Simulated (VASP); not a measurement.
OSZICAR of a VASP run on FePt (L1_0):

File OSZICAR:
```
       N       E                     dE             d eps       ncg     rms          rms(c)
DAV:   1     0.892871928650E+02    0.89287E+02   -0.82576E+03 18088   0.122E+03
DAV:   2    -0.128447713731E+02   -0.10213E+03   -0.91219E+02 18194   0.244E+02
DAV:   3    -0.161428777439E+02   -0.32981E+01   -0.31968E+01 21967   0.530E+01
DAV:   4    -0.161780729761E+02   -0.35195E-01   -0.35169E-01 20724   0.476E+00
DAV:   5    -0.161789586986E+02   -0.88572E-03   -0.88571E-03 23219   0.856E-01    0.155E+01
DAV:   6    -0.185209955183E+02   -0.23420E+01   -0.19423E+01 19380   0.914E+01    0.305E+01
DAV:   7    -0.148197269022E+02    0.37013E+01   -0.11687E+01 22579   0.834E+01    0.811E+00
DAV:   8    -0.148315522447E+02   -0.11825E-01   -0.50304E-01 21175   0.102E+01    0.415E+00
DAV:   9    -0.147492960074E+02    0.82256E-01   -0.12321E-01 25612   0.741E+00    0.169E+00
DAV:  10    -0.147374611624E+02    0.11835E-01   -0.46601E-02 26323   0.431E+00    0.725E-01
DAV:  11    -0.147366751693E+02    0.78599E-03   -0.27198E-03 24149   0.868E-01    0.277E-01
DAV:  12    -0.147366395626E+02    0.35607E-04   -0.32015E-04 22667   0.242E-01    0.646E-02
DAV:  13    -0.147366549218E+02   -0.15359E-04   -0.45695E-05 20396   0.812E-02    0.362E-02
DAV:  14    -0.147366550926E+02   -0.17080E-06   -0.48051E-06 24518   0.350E-02    0.196E-02
DAV:  15    -0.147366544358E+02    0.65684E-06   -0.26510E-06 24523   0.393E-02    0.666E-03
DAV:  16    -0.147366544249E+02    0.10940E-07   -0.52300E-07 19436   0.119E-02
   1 F= -.14736654E+02 E0= -.14736585E+02  d E =-.209657E-03  mag=     3.3988
```

### Question
Which electronic solver shows in the log?

### Answer
It is blocked Davidson (ALGO = Normal, or the opening steps of other solvers). The INCAR had ALGO = Normal.

### Question
How was spin treated?

### Answer
Collinear spin (ISPIN = 2): the summary line carries one mag value, 3.40 μB in the cell.

### Question
Can the final energy be trusted as converged?

### Answer
The calculation finished and met its thresholds. It stopped with EDIFF = 1E-7, NELM = 100 (PBE GGA, plane waves, VASP's PBE PAW potentials (set 64)).

The compound is FePt in the L1_0 structure. This cell was strained or had an atom moved on purpose.
